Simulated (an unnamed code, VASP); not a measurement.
# Two plane-wave programs on GaSeS2

The input INCAR:

```
SYSTEM = GaSeS2
PREC = Accurate
ENCUT = 600
EDIFF = 1E-6
ISMEAR = 0
SIGMA = 0.1
LREAL = .FALSE.
LASPH = .TRUE.
NELM = 60
ALGO = Normal
ISIF = 3
LWAVE = .FALSE.
LCHARG = .FALSE.
GGA = PE
IBRION = 2
NSW = 90
EDIFFG = -0.04
```

The input KPOINTS:

```
regular mesh
0
G
  4 4 4
  0 0 0
```

File POSCAR:

```
GaSeS2
1.0
    4.3774692600      0.0000000000      0.0000000000
    0.0000000000      4.3774692600      0.0000000000
    0.0000000000      0.0000000000      4.6560470500
Ga Se S
1 1 2
Direct
    0.0000000000      0.0000000000      0.0000000000
    0.5000000000      0.5000000000      0.0000000000
    0.5000000000      0.0000000000      0.5000000000
    0.0000000000      0.5000000000      0.5000000000
```

Input for the unnamed code:

```yaml
crystal:
  lattice:
    - [4.37746926, 0.0, 0.0]
    - [0.0, 4.37746926, 0.0]
    - [0.0, 0.0, 4.65604705]
  atoms:
    - { symbol: Ga, position: [0.0, 0.0, 0.0] }
    - { symbol: Se, position: [0.5, 0.5, 0.0] }
    - { symbol: S, position: [0.5, 0.0, 0.5] }
    - { symbol: S, position: [0.0, 0.5, 0.5] }
basis:
  ecutwfc: 420
kpoints:
  mp_grid: { grid: [4, 4, 4] }
hamiltonian:
  xc: pbe
scf:
  occupations: { method: gaussian, width: 0.1 }
  lower_state_search: "off"
output:
  forces: true
  stress: true
  eigenvalues: true
relax:
  adjacent_minimum: "off"
  f_tol: 0.04
  max_steps: 70
  cell: { stress_tol: 0.4 }
```

Change from the starting cell: species swapped into the ErIn2Sn type (P4/mmm, No. 123).

Alike in both runs: task relaxation of cell and atoms; functional PBE; k mesh 4 × 4 × 4; occupations gaussian, width 0.1 eV; no spin polarisation.

|  | VASP | unnamed code |
| --- | --- | --- |
| version | VASP 6.6.1 | unnamed code |
| potentials or method | VASP PAW PBE potentials, release 64 (Ga_d, Se, S) | scalar-relativistic, plane waves, PAW |
| plane-wave cutoff (eV) | 600 | 420 |
| valence electrons in the cell | 31 | 41 |

|  | VASP | unnamed code | unnamed code less VASP |
| --- | --- | --- | --- |
| gap on the k mesh at the Fermi level, each at its own relaxed structure (eV) | none | none | - |
| relaxed volume (Å³/atom) | 22.80 | 23.00 | +0.200 |
| relaxed cell length with the largest relative difference (Å) | 7.279 | 7.353 | +0.0737 |
| energy change over the relaxation (meV/atom) | -546 | -553 | -6.8 |

A gap of «none» marks a metal or a gap that the smearing closes. The two sets of potentials don't hold the same shells in valence.

Caveats: this functional lacks dispersion, which binds the layers, so the pressure and a relaxed spacing across them are unreliable.

How long it took:

|  | unnamed code | VASP |
| --- | --- | --- |
| wall time | 33 s | not given |
| run on | 1 thread | 1 core |
| processor | Intel Xeon 6975P-C (Granite Rapids) | Intel Xeon 6975P-C (Granite Rapids) |
| launch command | `dft run input.yaml --threads 1 --pin off --max-ram 2560MiB --backend cpu --events-out ev --progress --plain --runs-dir out` | `mpirun -np 1 vasp_std > vasp.out` |

Each run was timed once on a host shared with other jobs, which can slow it. The unnamed code's time covers its whole relaxation, of 20 steps. The unnamed code was a development build.
